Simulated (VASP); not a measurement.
Computed with PBE GGA, VASP's PBE PAW potentials (set 64) (plane waves; VASP).

VASP input:

INCAR:
```
! general
SYSTEM  = Dy
PREC    = Accurate
ENCUT   = 480
LREAL   = F
LASPH   = T

! electronic loop
EDIFF   = 1E-7
NELM    = 100
ALGO    = Normal
LMAXMIX = 6

! smearing
ISMEAR  = 1
SIGMA   = 0.1

! functional
GGA     = PE

! ions
ISIF    = 2

! output
LWAVE   = F
LCHARG  = F
```

**KPOINTS**
```
Automatic mesh
0
Gamma
10 10 6
0 0 0
```

### POSCAR
```
Dy
1
    1.8149381548    -3.1435648906    -0.0000000000
    1.8149381548     3.1435648906    -0.0000000000
   -0.0000000000    -0.0000000000     5.5907981472
Dy
2
Direct
  0.3333330000   0.6666670000   0.2500000000
  0.6905252637   0.3094747363   0.7500000000
```

POTCAR, in this order: Dy_3 (PBE.64 set). Program: vasp_std.

What VASP printed:

### OSZICAR
```
       N       E                     dE             d eps       ncg     rms          rms(c)
DAV:   1     0.473975073759E+02    0.47398E+02   -0.85216E+03  3232   0.118E+03
DAV:   2    -0.561817954224E+01   -0.53016E+02   -0.51972E+02  3254   0.299E+02
DAV:   3    -0.891801667804E+01   -0.32998E+01   -0.30547E+01  4560   0.393E+01
DAV:   4    -0.904797685401E+01   -0.12996E+00   -0.12782E+00  4195   0.844E+00
DAV:   5    -0.905235113205E+01   -0.43743E-02   -0.43712E-02  4702   0.108E+00    0.240E+01
DAV:   6    -0.905267963858E+01   -0.32851E-03   -0.24148E-02  4931   0.144E+00    0.143E+01
DAV:   7    -0.906068216379E+01   -0.80025E-02   -0.44558E-02  4852   0.199E+00    0.246E-01
DAV:   8    -0.906036535031E+01    0.31681E-03   -0.24951E-03  4064   0.417E-01    0.632E-02
DAV:   9    -0.906037993492E+01   -0.14585E-04   -0.21606E-04  4104   0.135E-01    0.325E-02
DAV:  10    -0.906037328874E+01    0.66462E-05   -0.34592E-05  4190   0.474E-02    0.388E-02
DAV:  11    -0.906037423278E+01   -0.94404E-06   -0.37985E-06  3799   0.164E-02    0.121E-03
DAV:  12    -0.906037451374E+01   -0.28096E-06   -0.40828E-07  3723   0.595E-03    0.378E-03
DAV:  13    -0.906037435504E+01    0.15870E-06   -0.59116E-08  2077   0.213E-03    0.296E-04
DAV:  14    -0.906037435878E+01   -0.37414E-08   -0.89578E-09  1997   0.109E-03
   1 F= -.90603744E+01 E0= -.90607153E+01  d E =0.102288E-02
```

**OUTCAR**
```
------------------------ aborting loop because EDIFF is reached ----------------------------------------
  FORCE on cell =-STRESS in cart. coord.  units (eV):
  Direction    XX          YY          ZZ          XY          YZ          ZX
  --------------------------------------------------------------------------------------
  Total        0.1808914     -0.2460061      0.1416580      0.0000000     -0.0000000      0.0000000
  in kB        4.5429763     -6.1782909      3.5576531      0.0000000     -0.0000000      0.0000000
  external PRESSURE =       0.6407795 kB  Pullay stress =       0.0000000 kB
  volume of cell :       63.80
      direct lattice vectors                 reciprocal lattice vectors
     1.814938155 -3.143564891  0.000000000     0.275491481 -0.159055091  0.000000000
     1.814938155  3.143564891  0.000000000     0.275491481  0.159055091  0.000000000
     0.000000000  0.000000000  5.590798147     0.000000000  0.000000000  0.178865338
 POSITION                                       TOTAL-FORCE (eV/Angst)
 -----------------------------------------------------------------------------------
      1.81494      1.04786      1.39770         0.000000     -0.182553      0.000000
      1.81494     -1.19786      4.19310         0.000000      0.182553      0.000000
 -----------------------------------------------------------------------------------
    total drift:                                0.000000     -0.000000     -0.000000
  FREE ENERGIE OF THE ION-ELECTRON SYSTEM (eV)
  ---------------------------------------------------
  free  energy   TOTEN  =        -9.0603743588 eV

  energy  without entropy=       -9.0613972437  energy(sigma->0) =       -9.06071532
```
(Selected blocks of OUTCAR.)

OUTCAR:
```
 val. band max:        3.0977634727   @ k =  -0.4000   0.3000   0.0000

 cond. band min:       3.1021680344   @ k =  -0.4000   0.4000   0.1667


 Fermi energy:         3.1013202728

 k-point     1 :       0.0000    0.0000    0.0000
  band No.  band energies     occupation
      1     -20.5812      2.00000
      2     -20.0411      2.00000
      3     -19.9947      2.00000
      4     -19.9139      2.00000
      5     -19.8912      2.00000
      6     -19.8389      2.00000
      7      -2.0033      2.00000
      8       0.9700      2.00000
      9       4.4476     -0.00000
     10       4.7941     -0.00000
     11       4.9554     -0.00000
     12       5.1567      0.00000
     13       5.7077      0.00000

 k-point     2 :       0.1000   -0.0000    0.0000
  band No.  band energies     occupation
      1     -20.5593      2.00000
      2     -20.0753      2.00000
      3     -20.0146      2.00000
      4     -19.9431      2.00000
      5     -19.9091      2.00000
      6     -19.8510      2.00000
      7      -1.7703      2.00000
      8       1.1948      2.00000
      9       4.1681     -0.00000
     10       4.3323     -0.00000
     11       5.1249      0.00000
     12       5.2756      0.00000
     13       5.4864      0.00000

 k-point     3 :      -0.1000    0.1000    0.0000
  band No.  band energies     occupation
      1     -20.5627      2.00000
      2     -20.0538      2.00000
      3     -20.0367      2.00000
      4     -19.9538      2.00000
      5     -19.8973      2.00000
      6     -19.8473      2.00000
      7      -1.7727      2.00000
      8       1.1804      2.00000
      9       4.1026     -0.00000
     10       4.4218     -0.00000
     11       5.0156     -0.00000
     12       5.1943      0.00000
     13       5.5424      0.00000

 k-point     4 :       0.2000   -0.0000    0.0000
  band No.  band energies     occupation
      1     -20.4973      2.00000
      2     -20.1729      2.00000
      3     -20.0589      2.00000
...
```

The 4f electrons are frozen in the core of the lanthanide potential, so 4f levels, which can set the real gap, and their magnetism are missing.

The compound is Dy in the hcp structure. This cell was strained or had an atom moved on purpose.
